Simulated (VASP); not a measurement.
CoSn (sg191): the formation energy from VASP (plane waves, PAW) at several levels of theory. CoSn was set up without magnetic moments. The references are ferromagnetic hcp Co and β-Sn at the same level; no temperature or zero-point terms are added.

```tsv
level	formation energy (eV/atom)
PBEsol	-0.163
r2SCAN	-0.028
```

The cell of the PBEsol run:

```xyz
6
Lattice="2.6083 -4.5178 0.0000 2.6083 4.5178 0.0000 0.0000 0.0000 4.1650" Properties=species:S:1:pos:R:3 pbc="T T T"
Co     3.9125     2.2589     0.0000
Co     2.6083     0.0000     0.0000
Co     3.9125    -2.2589     0.0000
Sn     5.2167     0.0000     0.0000
Sn     2.6083     1.5059     2.0825
Sn     2.6083    -1.5059     2.0825
```

Only levels that ran to the end are used. Left out are those held back, those with too coarse a band path, GW runs whose mesh misses a band edge, hybrids' fits of cells that aren't cubic and levels without matching references; a question may draw on a part of the rest.
